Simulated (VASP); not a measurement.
Input:

```
CELL_PARAMETERS angstrom
      0.00000     2.90003     2.90003
      2.90003     0.00000     2.90003
      2.90003     2.90003     0.00000
ATOMIC_POSITIONS crystal
  Ca 0.00000 0.00000 0.00000
  Se 0.50000 0.50000 0.50000
```

Calculation: LDA (Ceperley-Alder, Perdew-Zunger), VASP's LDA PAW potentials (set 64) (plane waves; VASP 6.6.1). Numerical set-up: 400 eV cut-off, 14×14×14 Γ-centred mesh, Gaussian smearing of 0.010 eV, potentials Ca_sv Se.

Give the direction-averaged independent-particle dielectric function (no local fields, no excitons; a broadening of 0.1 eV leaves a tail below the gap, and fine structure carries the noise of the k-mesh).

```json
[
 {"ħω (eV)": "0.00", "ε₁": "6.61", "ε₂": "0.00"},
 {"ħω (eV)": "0.40", "ε₁": "6.65", "ε₂": "0.02"},
 {"ħω (eV)": "0.90", "ε₁": "6.81", "ε₂": "0.05"},
 {"ħω (eV)": "1.40", "ε₁": "7.13", "ε₂": "0.09"},
 {"ħω (eV)": "1.80", "ε₁": "7.56", "ε₂": "0.14"},
 {"ħω (eV)": "2.30", "ε₁": "8.56", "ε₂": "0.30"},
 {"ħω (eV)": "2.80", "ε₁": "10.52", "ε₂": "1.79"},
 {"ħω (eV)": "3.30", "ε₁": "10.21", "ε₂": "5.35"},
 {"ħω (eV)": "3.70", "ε₁": "8.63", "ε₂": "6.70"},
 {"ħω (eV)": "4.20", "ε₁": "6.96", "ε₂": "7.21"},
 {"ħω (eV)": "4.70", "ε₁": "6.34", "ε₂": "7.41"},
 {"ħω (eV)": "5.20", "ε₁": "5.20", "ε₂": "6.55"},
 {"ħω (eV)": "5.60", "ε₁": "2.58", "ε₂": "8.06"},
 {"ħω (eV)": "6.10", "ε₁": "1.72", "ε₂": "8.32"},
 {"ħω (eV)": "6.60", "ε₁": "1.30", "ε₂": "7.38"},
 {"ħω (eV)": "7.10", "ε₁": "-0.05", "ε₂": "7.14"},
 {"ħω (eV)": "7.50", "ε₁": "-1.93", "ε₂": "7.10"},
 {"ħω (eV)": "8.00", "ε₁": "-2.64", "ε₂": "4.38"},
 {"ħω (eV)": "8.50", "ε₁": "-1.89", "ε₂": "3.52"},
 {"ħω (eV)": "9.00", "ε₁": "-2.24", "ε₂": "2.49"},
 {"ħω (eV)": "9.40", "ε₁": "-1.50", "ε₂": "1.54"},
 {"ħω (eV)": "9.90", "ε₁": "-0.59", "ε₂": "1.51"},
 {"ħω (eV)": "10.40", "ε₁": "-0.06", "ε₂": "1.80"},
 {"ħω (eV)": "10.90", "ε₁": "-0.22", "ε₂": "2.11"},
 {"ħω (eV)": "11.30", "ε₁": "-0.30", "ε₂": "1.90"},
 {"ħω (eV)": "11.80", "ε₁": "-0.54", "ε₂": "2.26"},
 {"ħω (eV)": "12.30", "ε₁": "-1.03", "ε₂": "1.29"},
 {"ħω (eV)": "12.80", "ε₁": "-0.61", "ε₂": "0.81"},
 {"ħω (eV)": "13.20", "ε₁": "-0.39", "ε₂": "0.78"},
 {"ħω (eV)": "13.70", "ε₁": "-0.19", "ε₂": "0.75"},
 {"ħω (eV)": "14.20", "ε₁": "-0.08", "ε₂": "0.69"},
 {"ħω (eV)": "14.70", "ε₁": "-0.04", "ε₂": "0.65"}
]
```
ε₂ peaks at 4.9 eV (height 9.2), 5.4 eV (height 9.6), 6.7 eV (height 8.2); ε₁(0) averages 6.61, so the electronic refractive index below the gap tends to √6.61 = 2.57.

The compound is CaSe in the rock salt structure. It was relaxed first, which changed the volume by -6 %.
